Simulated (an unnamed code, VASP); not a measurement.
# W2N in two plane-wave programs

Aim: how closely do two programs agree when they are given the same cell, functional and k mesh? The structure shown is the start of the unnamed-code relaxation below; VASP solves that cell, so the two are compared at the walk's first step.

Main program and level: unnamed code; plane waves, with VASP 6.6.1 beside it; PBE.

### Step 1. Starting point

The cell holds 3 atoms: 1 N and 2 W. Its edges and angles: a = 2.780 Å, b = 2.738 Å, c = 29.624 Å, α = 90.0°, β = 90.0°, γ = 120.5°. Vacuum lies along c.

As a file:

```
N W
1.0
     2.77967    0.00000    0.00000
    -1.38984    2.35912    0.00000
     0.00000    0.00000   29.62371
N W
1 2
Direct
  0.00000 0.00000 0.33757
  0.33419 0.66839 0.38703
  0.66581 0.33161 0.28811
```

### Step 2. The unnamed code: relaxation, PBE

The unnamed code runs on its PAW soft_1 files.

The two programs are compared at the cell with which this relaxation starts, whose forces are those of its first step.

Contents of input.yaml:

```yaml
crystal:
  lattice:
    - [2.7796736243, 0.0, 0.0]
    - [-1.3898368121, 2.3591226134, 0.0]
    - [0.0, 0.0, 29.6237063742]
  atoms:
    - { symbol: "N", position: [0.0, 0.0, 0.3375674831] }
    - { symbol: W, position: [0.3341935725, 0.6683871449, 0.3870262911] }
    - { symbol: W, position: [0.6658064275, 0.3316128551, 0.2881086751] }
  periodic: [true, true, false]
kpoints:
  mp_grid: { grid: [18, 18, 1] }
hamiltonian:
  xc: pbe
  pseudopotentials: { kind: paw, paw: { folder: soft_1 } }
scf:
  occupations: { method: methfessel_paxton, width: 0.2 }
output:
  forces: true
  stress: true
  eigenvalues: true
relax:
  adjacent_minimum: "off"
  f_tol: 0.001
  max_steps: 60
```

On the command line:

```sh
> dft run input.yaml --threads 4 --pin off --max-ram 16384MiB --backend cpu --events-out ev --progress --plain --runs-dir out
```

Numbers of over 12 decimals in the logs are rounded to 6 here.

Log:

```text
Warning: output.stress: scf.convergence.dr2_threshold = 1e-9 eV (the default of a walk held to its f_tol) is looser than the 3e-10 eV advised for a printed stress (1e-10 eV for each atom of the cell: 3). What an SCF threshold leaves in a stress goes as its square root, and in the free energy as the threshold itself, and one threshold admits the most on a small cell: [figures from the program's tests cut] Every solve  [...]
Engine: dft, aarch64-unknown-linux-gnu
Pseudopotentials: kind: paw
Pseudopotential: N, paw, valence charge 5, recommended cutoff 420 eV (normal), soft_1/N.paw
Pseudopotential: W, paw, valence charge 14, recommended cutoff 420 eV (normal), soft_1/W.paw
Functional definition: PBE
  parameter kappa = 0.804
  parameter beta = 0.066725
  exchange = pbe_x(kappa = kappa, mu = beta*pi^2/3)
  correlation = pbe_c(beta = beta)
Crystal: 3 atoms, lattice volume = 194.260 Å³
Basis set: ecut = 420 eV, 3805 PW (Γ), exchange–correlation on 40×40×400 points (8 copies of the dense FFT grid, shifted against one another)
Bands: 21, of which v1, the nominal top of the filled ones, is band 17 counted from 1 (16 counted from 0)
Symmetry: 4 space group operations
Space group: C2/m (ITA 12), of the structure as read, at distance tolerance 5.8e-5 Å
k-points: 91 of 324
Non-local potential: N, projectors of the file, l = 0: 2, l = 1: 2, l = 2: 1
Non-local potential: W, projectors of the file, l = 0: 3, l = 1: 2, l = 2: 2, l = 3: 1
PAW form: soft (Blöchl's): semilocal exchange-correlation on the pseudo side does not see the compensation charge
PAW one-centre angular grid: N, 110 points (default); XC on 64 Gauss nodes
PAW one-centre angular grid: W, 590 points (default); XC on 64 Gauss nodes
Initial density: superposition of atomic densities (neutral atoms: chi_scale 0, normalization atom)
Initial wavefunctions: pseudopotential atomic-orbital guess
Functional: x = pbe(κ = 0.804, μ = 0.219515), c = pbe(β = 0.066725)
SCF iter   1: F=—  HF=-21154.788988 eV  |F-HF|=—  |Δ(HF+E_count)|=         —  Δρ=5.52e-2  dr2=7.88e0  ethr=3.10e-3  ⟨swp⟩=11.8  Hψ=15958  notcnv=0
preconditioner: auto → LDOS  [metal: Δε(μ)=0.020 eV  Ē_g=8.334 eV  σ=0.200 eV  W_gap=0.08  n_scr=18 (ndim 8)  ℏωp=11.0 eV  f_vac=0.737  D(μ)=2.37/eV (n_scr^D=14)  β→1.0]
SCF iter   2: F=—  HF=-21153.180515 eV  |F-HF|=—  |Δ(HF+E_count)|=    1.61e0  S|Δr|=    0.00e0  Δρ=2.39e-2  dr2=8.18e-1  ethr=3.10e-3  ⟨swp⟩=4.2  Hψ=6388  notcnv=0  defer=23
SCF iter   3: F=—  HF=-21152.942912 eV  |F-HF|=—  |Δ(HF+E_count)|=   2.38e-1  S|Δr|=    0.00e0  Δρ=4.40e-3  dr2=4.30e-2  ethr=2.48e-3  ⟨swp⟩=3.3  Hψ=5088  notcnv=0
SCF iter   4: F=—  HF=-21152.942769 eV  |F-HF|=—  |Δ(HF+E_count)|=   1.43e-4  S|Δr|=    0.00e0  Δρ=1.55e-3  dr2=8.34e-3  ethr=1.30e-4  ⟨swp⟩=3.2  Hψ=4144  notcnv=0
SCF iter   5: F=—  HF=-21152.941441 eV  |F-HF|=—  |Δ(HF+E_count)|=   1.33e-3  S|Δr|=    0.00e0  Δρ=4.70e-4  dr2=4.21e-4  ethr=2.53e-5  ⟨swp⟩=3.8  Hψ=4433  notcnv=0
SCF iter   6: F=—  HF=-21152.941574 eV  |F-HF|=—  |Δ(HF+E_count)|=   1.33e-4  S|Δr|=    0.00e0  Δρ=1.33e-4  dr2=7.89e-5  ethr=1.28e-6  ⟨swp⟩=3.8  Hψ=4601  notcnv=0
SCF iter   7: F=—  HF=-21152.941590 eV  |F-HF|=—  |Δ(HF+E_count)|=   1.57e-5  S|Δr|=    0.00e0  Δρ=3.83e-5  dr2=5.95e-6  ethr=2.39e-7  ⟨swp⟩=3.8  Hψ=3839  notcnv=0
SCF iter   8: F=—  HF=-21152.941592 eV  |F-HF|=—  |Δ(HF+E_count)|=   2.05e-6  S|Δr|=    0.00e0  Δρ=9.45e-6  dr2=2.43e-7  ethr=1.80e-8  ⟨swp⟩=3.9  Hψ=4663  notcnv=0
iter 9 did not close the SCF: its close was put off until two iterations running show no level that it waits for move by more than its bar (scf_convergence_deferred on its scf_iter line)
SCF iter   9: F=-21152.941592 eV  HF=-21152.941592 eV  |F-HF|=2.00e-8  |Δ(HF+E_count)|=   1.42e-7  S|Δr|=    0.00e0  Δρ=1.91e-6  dr2=1.44e-8  ethr=3.03e-10  ⟨swp⟩=14.3  Hψ=13603  notcnv=0
SCF iter  10: F=-21152.941592 eV  HF=-21152.941592 eV  |F-HF|=5.57e-9  |Δ(HF+E_count)|=   2.36e-8  S|Δr|=    0.00e0  Δρ=4.81e-7  dr2=3.42e-10  ethr=4.36e-11  ⟨swp⟩=4.0  Hψ=8172  notcnv=0
SCF 1 converged in 10 iterations: F = -21152.941592 eV  dr2 = 3.42e-10
  greatest PAW one-centre occupation: 0.999 electrons in one spin orbital (limit 2), on the W atom at site 2 (counted from 0), in its partial waves of l = 0
relax step   1: F+E_penalty+E_count = -21152.94159195 eV  Δ(F+E_penalty+E_count) = +0.000e0 eV  max|allowed force component| = 1.446e-1 eV/Å  Δτ_max = 0.0000 Å  (10 SCF iters, dr2 threshold 1.00e-7 eV, accepted)
[...]
relax step   2: F+E_penalty+E_count = -21152.94294140 eV  Δ(F+E_penalty+E_count) = -1.349e-3 eV  max|allowed force component| = 1.030e-2 eV/Å  Δτ_max = 0.0090 Å  (4 SCF iters, dr2 threshold 1.31e-6 eV, accepted)
[...]
relax step   3: F+E_penalty+E_count = -21152.94295693 eV  Δ(F+E_penalty+E_count) = -1.553e-5 eV  max|allowed force component| = 4.304e-3 eV/Å  Δτ_max = 0.0011 Å  (5 SCF iters, dr2 threshold 6.63e-9 eV, accepted)
[...]
relax step   4: F+E_penalty+E_count = -21152.94296001 eV  Δ(F+E_penalty+E_count) = -3.073e-6 eV  max|allowed force component| = 1.263e-3 eV/Å  Δτ_max = 0.0010 Å  (5 SCF iters, accepted)
[...]
relax step   5: F+E_penalty+E_count = -21152.94296039 eV  Δ(F+E_penalty+E_count) = -3.849e-7 eV  max|allowed force component| = 2.931e-6 eV/Å  Δτ_max = 0.0002 Å  (4 SCF iters, accepted)
SCF converged after 4 iterations
Stability not checked: this state was not tested for a lower state beside it, because cold or Methfessel-Paxton smearing, or corrected tetrahedra, fill the levels in a way that the test cannot read (fill_not_monotonic; see scf.lower_state_search)
Free energy (F): -21152.942960 eV
Harris-Foulkes:  -21152.942960 eV  (|F-HF|=1.50e-9)
Internal energy: -21152.944818 eV  (E = F + TS)
E sigma→0 (E₀):  -21152.943425 eV
Entropy (-TS):   0.001857 eV (0.619 meV/atom)
Fermi energy:    -5.333106 eV
--- Per-component energies (eV) ---
  E_band       = -1032.100671
  E_kinetic    = 971.527224
  E_local      = -87713.020086  (includes V_loc(G=0)·N_el)
  E_nonlocal   = -15.055996
  E_hartree    = 43302.028701
  E_xc         = -592.459303
  E_vxc        = -534.915460  (∫ρ·V_xc dr)
  E_paw        = -17283.555129  (= ΣΔE_a)
  E_vpaw       = -344.693782  (= ΣTr[D̂ρ^β])
  E_aug_tail   = 0.001134  (compensation charges beyond the density's cutoff)
  E_ewald      = 40177.588639
  E_smearing   = 0.001857  (= −TS)
  E_closure    = 0.000000  (closes the sum)
  Σ components = -21152.942960   (vs F -21152.942960, Δ=0.00e0)
--- Forces (eV/Å), atoms counted from 1 ---
  atom   1  N      0.00000000     0.00000000     0.00000000
  atom   2  W      0.00000000     0.00000095     0.00000293
  atom   3  W     -0.00000000    -0.00000095    -0.00000293
  max |Σ_I F_I| component: 7.89e-31 eV/Å
--- 2D stress c σ (N/m, compression-positive) ---
        2.233886       0.000000       0.000000
        0.000000       5.482722       0.000000
        0.000000       0.000000       0.000000
  P = ½ c Tr σ = 3.8583 N/m
--- Band table (eV; the first three rows and the last of 91) ---
  k-point 0: bands = [... 13 lower, -6.7148, -6.6953, -6.5570, -6.5553, -6.0665, -4.8278, -4.4371, -3.5003]
  k-point 1: bands = [... 13 lower, -7.0203, -6.6220, -6.5702, -6.4257, -5.9636, -4.8443, -4.5934, -3.4414]
  k-point 2: bands = [... 13 lower, -7.5686, -6.7152, -6.4347, -6.0412, -5.8696, -4.8623, -4.8152, -3.3384]
  k-point 90: bands = [... 13 lower, -7.2930, -7.1011, -6.6993, -5.2241, -4.0974, -3.6002, -2.2729, -1.9364]
--- Relaxed structure (5 steps of the walk, 5 accepted, 0 SCFs on fresh bases) ---
  F+E_penalty+E_count = -21152.94296039 eV   max|allowed force component| = 2.931e-6 eV/Å
  cell:  # Å, volume = 194.2601 Å³
    - [2.7796736243, -2.945660615367511e-11, 0.0]
    - [-1.389836812125, 2.359123, 0.0]
    - [0.0, 0.0, 29.6237063742]
  atoms:
    - { symbol: N, position: [0, 0, 0.3375674831] }
    - { symbol: W, position: [0.335042, 0.670084, 0.387322] }
    - { symbol: W, position: [0.664958, 0.329916, 0.287813] }
```

Elapsed: 36 s, on 4 threads of Arm Neoverse V1, shared host; peak memory 0.59 GiB.

In the SCF lines HF is the Harris–Foulkes energy and dr2 the Hartree energy of the density residual, in eV; the loop may stop once dr2 is under the threshold and the program's other checks hold. Hψ counts applications of the Hamiltonian.

### Step 3. VASP: single point, PBE, start cell, pair 1

The same cell, functional, mesh and smearing now go to VASP, with its own data sets.

Lines of VASP's logs that name or quote its potential files are left out.

Contents of INCAR:

```
SYSTEM = W2N
PREC = Accurate
ENCUT = 520
EDIFF = 1E-06
NELM = 120
ISMEAR = 1
SIGMA = 0.2
LREAL = .FALSE.
ALGO = Normal
GGA = PE
NBANDS = 14
LASPH = .TRUE.
LORBIT = 11
LWAVE = .FALSE.
LCHARG = .FALSE.
ISIF = 2
LDIPOL = .TRUE.
IDIPOL = 3
DIPOL = 0.5 0.5 0.338
LVHAR = .TRUE.
GGA_COMPAT = .FALSE.
NELMDL = -8
KPAR = 2
```

Contents of POSCAR:

```
W2N
1.0
    2.7796736243      0.0000000000      0.0000000000
   -1.3898368121      2.3591226134      0.0000000000
    0.0000000000      0.0000000000     29.6237063742
N W
1 2
Direct
    0.0000000000      0.0000000000      0.3375674831
    0.3341935891      0.6683871782      0.3870262841
    0.6658064109      0.3316128218      0.2881086820
```

Contents of KPOINTS:

```
Automatic mesh
0
Gamma
18 18 1
0 0 0
```

The projector-augmented-wave data sets are N and W (PBE family, release 64).

On the command line:

```sh
> mpirun -np 2 vasp_std
```

Log:

```text
[banner, memory and clock lines left out]
running    2 mpi-ranks, on    1 nodes
 distrk:  each k-point on    1 cores,    2 groups
 distr:  one band on    1 cores,    1 groups

 POSCAR found type information on POSCAR N W
 POSCAR found :  2 types and       3 ions
 LDA part: xc-table for (Slater+PW92), standard interpolation
 POSCAR, INCAR and KPOINTS ok, starting setup
 FFT: planning ... GRIDC
 FFT: planning ... GRID_SOFT
 FFT: planning ... GRID
 WAVECAR not read
 entering main loop
       N       E                     dE             d eps       ncg     rms          rms(c)
DAV:   1     0.122469504351E+03    0.12247E+03   -0.55747E+03  2548   0.857E+02
DAV:   2    -0.189566383141E+02   -0.14143E+03   -0.13484E+03  4628   0.190E+02
DAV:   3    -0.345312928478E+02   -0.15575E+02   -0.15216E+02  3574   0.787E+01
DAV:   4    -0.350250829219E+02   -0.49379E+00   -0.48386E+00  3550   0.161E+01
DAV:   5    -0.350392964961E+02   -0.14214E-01   -0.14199E-01  3696   0.224E+00
DAV:   6    -0.350398640039E+02   -0.56751E-03   -0.56740E-03  3858   0.371E-01
DAV:   7    -0.350398715423E+02   -0.75384E-05   -0.75385E-05  3690   0.378E-02
DAV:   8    -0.350398717357E+02   -0.19344E-06   -0.19335E-06  3004   0.474E-03    0.337E+01
DAV:   9    -0.319666253687E+02    0.30732E+01   -0.14098E+01  3624   0.263E+01    0.140E+01
DAV:  10    -0.316118440433E+02    0.35478E+00   -0.25900E+00  3428   0.130E+01    0.751E+00
DAV:  11    -0.314949826869E+02    0.11686E+00   -0.54413E-01  3626   0.611E+00    0.119E+00
DAV:  12    -0.314871508509E+02    0.78318E-02   -0.43517E-02  3298   0.162E+00    0.587E-01
DAV:  13    -0.314863631725E+02    0.78768E-03   -0.39631E-03  3494   0.439E-01    0.735E-02
DAV:  14    -0.314862390775E+02    0.12410E-03   -0.29697E-04  3434   0.145E-01    0.297E-02
[...]
DAV:  18    -0.314862869912E+02   -0.60100E-04   -0.92778E-06  3130   0.113E-02    0.472E-03
DAV:  19    -0.314863054509E+02   -0.18460E-04   -0.83151E-07  2276   0.466E-03    0.134E-03
DAV:  20    -0.314863257449E+02   -0.20294E-04   -0.14044E-06  2290   0.390E-03    0.882E-04
DAV:  21    -0.314863346771E+02   -0.89322E-05   -0.26313E-07  2028   0.264E-03    0.145E-03
DAV:  22    -0.314863378968E+02   -0.32197E-05   -0.78941E-08  1670   0.105E-03    0.190E-04
DAV:  23    -0.314863415478E+02   -0.36509E-05   -0.10044E-07  1730   0.832E-04    0.425E-04
DAV:  24    -0.314863440792E+02   -0.25315E-05   -0.10270E-07  1694   0.756E-04    0.391E-04
DAV:  25    -0.314863445043E+02   -0.42505E-06   -0.15323E-08  1406   0.388E-04
   1 F= -.31486345E+02 E0= -.31486850E+02  d E =0.151681E-02
```

OUTCAR, selected parts (step 3):

```text
ion  position               nearest neighbor table
   1  0.000  0.000  0.338-   2 2.15   3 2.15   2 2.17   2 2.17   3 2.17   3 2.17
   2  0.334  0.668  0.387-   1 2.15   1 2.17   1 2.17   3 3.32   3 3.34   3 3.34
   3  0.666  0.332  0.288-   1 2.15   1 2.17   1 2.17   2 3.32   2 3.34   2 3.34

  LATTYP: Found a base centered orthorhombic cell.
 ALAT       =     2.7796736243
 B/A-ratio  =     1.6974097914
 C/A-ratio  =    10.6572606637

 Subroutine GETGRP returns: Found  4 space group operations
 (whereof  2 operations were pure point group operations)

The static configuration has the point symmetry C_1h.
 The point group associated with its full space group is C_2h.

 Found     91 irreducible k-points:

   k-points           NKPTS =     91   k-points in BZ     NKDIM =     91   number of bands    NBANDS=     14

   dimension x,y,z NGX =    24 NGY =   20 NGZ =  224
   dimension x,y,z NGXF=    48 NGYF=   40 NGZF=  448

   ENCUT  =  520.0 eV  38.22 Ry    6.18 a.u.   5.17  5.09 55.08*2*pi/ulx,y,z

   NELECT =      17.0000    total number of electrons

 k-points in reciprocal lattice and weights: Automatic mesh
   0.00000000  0.00000000  0.00000000       0.003
   0.05555556  0.00000000  0.00000000       0.012
   0.11111111  0.00000000  0.00000000       0.012
   0.16666667 -0.00000000  0.00000000       0.012
   0.22222222 -0.00000000  0.00000000       0.012
   0.27777778  0.00000000  0.00000000       0.012
   0.33333333 -0.00000000  0.00000000       0.012
   0.38888889 -0.00000000  0.00000000       0.012
   0.44444444 -0.00000000  0.00000000       0.012
[...]
0.11111111  0.44444444  0.00000000       0.006
   0.00000000  0.50000000  0.00000000       0.003

 dipolmoment           0.000000      0.000000      0.000001 electrons x Angstroem

 average (electrostatic) potential at core
       1 -73.2345       2 -48.8712       3 -48.8712

 E-fermi :  -2.6564

 k-point     1 :       0.0000    0.0000    0.0000
  band No.  band energies     occupation
    ...
      6      -4.0330      2.00000
      7      -3.9537      2.00000
      8      -3.8994      2.00000
      9      -3.8691      2.00000
     10      -3.4136      2.00000
     11      -2.1393     -0.00157
     12      -1.7795     -0.00000
     13      -0.9081     -0.00000
     14      -0.7713     -0.00000

 k-point     2 :       0.0556    0.0000    0.0000
  band No.  band energies     occupation
    ...
      6      -4.4120      2.00000
      7      -3.9481      2.00000
      8      -3.9165      2.00000
      9      -3.6233      2.00000
     10      -3.2932      2.00006
     11      -2.2367     -0.01148
     12      -1.8449     -0.00000
     13      -0.7446     -0.00000
     14      -0.6106     -0.00000

 k-point     3 :       0.1111    0.0000    0.0000
  band No.  band energies     occupation
    ...
      6      -4.9718      2.00000
      7      -4.1047      2.00000
      8      -3.8111      2.00000
      9      -3.3569      2.00001
     10      -3.0025      2.03447
     11      -2.3973     -0.06952
     12      -1.8679     -0.00000
     13      -0.6142     -0.00000
     14      -0.0886     -0.00000

  Total        0.5810160      1.8946725      0.3824494      0.0000000      0.0849387      0.0000000
  in kB        4.7919795     15.6264751      3.1542842      0.0000000      0.7005389      0.0000000
  external PRESSURE =       7.8575796 kB  Pullay stress =       0.0000000 kB

  energy-cutoff  :      520.00
  volume of cell :      194.26
      direct lattice vectors                 reciprocal lattice vectors
     2.779673624  0.000000000  0.000000000     0.359754466  0.211943202  0.000000000
    -1.389836812  2.359122613  0.000000000     0.000000000  0.423886403  0.000000000
     0.000000000  0.000000000 29.623706374     0.000000000  0.000000000  0.033756748

 POSITION                                       TOTAL-FORCE (eV/Angst)
 -----------------------------------------------------------------------------------
      0.00000      0.00000     10.00000         0.000000      0.000000      0.000000
      0.00000      1.57681     11.46515         0.000000      0.029015      0.140802
      1.38984      0.78232      8.53485        -0.000000     -0.029015     -0.140802
 -----------------------------------------------------------------------------------
    total drift:                               -0.000000      0.000000      0.000031

  FREE ENERGIE OF THE ION-ELECTRON SYSTEM (eV)
  ---------------------------------------------------
  free  energy   TOTEN  =       -31.4863445043 eV

  energy  without entropy=      -31.4878613105  energy(sigma->0) =      -31.48685011

 vacuum level on the upper side and lower side of the slab         2.681         2.681

 total charge
# of ion       s       p       d       tot
------------------------------------------
    1        1.241   2.522   0.000   3.763
    2        0.630   0.687   4.151   5.467
    3        0.630   0.687   4.151   5.467
--------------------------------------------------
tot          2.500   3.895   8.302  14.697

[... 3 further parts left out ...]
```

This run has no spin polarisation, so a moment on W, if there is one, isn't seen. Its electron count is odd, so without a moment it is a metal by construction.

### Step 4. Side by side

Known differences besides the potentials themselves: the unnamed code cuts the interaction across the vacuum, VASP repeats the sheet with a dipole correction (LDIPOL); the data sets hold 33 valence electrons in the unnamed code (on its PAW soft_1 files) and 17 in VASP; the cutoff is 420 eV in the unnamed code and 520 eV in VASP. Total energies have different zeros and are not compared.

Forces (eV/Å; atoms numbered as in POSCAR):

| atom | unnamed code x, y, z | VASP x, y, z |
| --- | --- | --- |
| N1 | 0.000, 0.000, 0.000 | 0.000, 0.000, 0.000 |
| W2 | 0.000, 0.026, 0.145 | 0.000, 0.029, 0.141 |
| W3 | 0.000, -0.026, -0.145 | 0.000, -0.029, -0.141 |

The forces differ by 2.3 meV/Å r.m.s., which is 3.4 % of the r.m.s. force of 0.068 eV/Å (both taken over all components). Where the cell holds vacuum, a pressure given here is an average over it and none of the material.

### Step 5. The unnamed code: relaxation, PBE

The two programs are compared at the cell with which this relaxation starts, whose forces are those of its first step.

The structure compared here is the start of the unnamed-code relaxation; VASP solves that cell, so the two are compared at the walk's first step.

input.yaml, the sections that differ from step 2:

```yaml
crystal:
  lattice:
    - [2.8352670967, 0.0, 0.0]
    - [-1.4176335484, 2.4072679729, 0.0]
    - [0.0, 0.0, 29.6237063742]
  atoms:
    - { symbol: "N", position: [0.0, 0.0, 0.3375674831] }
    - { symbol: W, position: [0.3342599345, 0.668519869, 0.3863411911] }
    - { symbol: W, position: [0.6657400655, 0.331480131, 0.2887937751] }
  periodic: [true, true, false]
# kpoints, hamiltonian, scf, output, relax: as in step 2
```

On the command line:

```sh
> dft run input.yaml --threads 4 --pin off --max-ram 16384MiB --backend cpu --events-out ev --progress --plain --runs-dir out
```

Log:

```text
[...]
Crystal: 3 atoms, lattice volume = 202.189 Å³
Basis set: ecut = 420 eV, 3975 PW (Γ), exchange–correlation on 40×40×400 points (8 copies of the dense FFT grid, shifted against one another)
Bands: 21, of which v1, the nominal top of the filled ones, is band 17 counted from 1 (16 counted from 0)
Symmetry: 4 space group operations
[...]
--- Relaxed structure (5 steps of the walk, 5 accepted, 0 SCFs on fresh bases) ---
  F+E_penalty+E_count = -21152.94607896 eV   max|allowed force component| = 3.310e-5 eV/Å
  cell:  # Å, volume = 202.1891 Å³
    - [2.8352670967, 2.9444984006993513e-11, 0.0]
    - [-1.417633548375, 2.407268, 0.0]
    - [0.0, 0.0, 29.6237063742]
  atoms:
    - { symbol: N, position: [0.0, 0.0, 0.337567] }
    - { symbol: W, position: [0.335360, 0.670719, 0.385951] }
    - { symbol: W, position: [0.664640, 0.329281, 0.289184] }
[key lines of the parts left out:]
SCF converged after 3 iterations
Free energy (F): -21152.946079 eV
Fermi energy:    -5.260139 eV
P = ½ c Tr σ = -3.0167 N/m
```

It took 30 s on 4 threads of Arm Neoverse V1, shared host; peak memory 0.62 GiB.

(Part 1 of 2 ends here.)

[Lines on the potential files, build, host, timing and source positions are cut from VASP's logs without a mark.]

[Logs are printed without paths, hosts, clocks, repeated set-up lines and the standing remarks that a program may print on its own settings, such as how far it seeks lower states.]

[Hosts, paths, dates, database ids (printed as entryN), source tags and the programs' standing remarks are cut or masked in the printed files.]

[VASP runs that did not converge can be left out without a line of their own.]
